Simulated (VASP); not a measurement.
Here is the system:

```yaml
crystal:
  lattice:
    - [0.00000, 1.75175, 1.75175]
    - [1.75175, 0.00000, 1.75175]
    - [1.75175, 1.75175, 0.00000]
  atoms:
    - { symbol: Mn, position: [0.00000, 0.00000, 0.00000], spin: 1.0 }
```

Method: r2SCAN meta-GGA, VASP's PBE PAW potentials (set 64) (plane waves; VASP). Settings: 400 eV cut-off, 20×20×20 Γ-centred mesh, tetrahedra with Blöchl corrections, potentials Mn_pv.

The moments were started parallel, and other spin orders were not tried in this run.

Question: Estimate the cell moment, energy per atom (σ→0), band gap (over mesh and band path) with the smallest direct gap where there is one.

Answer: 
```
Quantity                                                              Result
----------------------------------  ----------------------------------------
band gap (over mesh and band path)  none (metal, semimetal or under 0.01 eV)
cell moment                                                          0.92 μB
energy per atom (σ→0)                                        -14.277 eV/atom
```

Question: Give the moment on each site (PAW-sphere projection).

Answer: 
```
site  moment (μB)
----  -----------
Mn1          0.92
```

Only differences to runs with the same potentials and settings are physical.

The structure comes from a measured Mn entry (Fm-3m) of the Crystallography Open Database, whose conditions weren't checked. It was relaxed first.
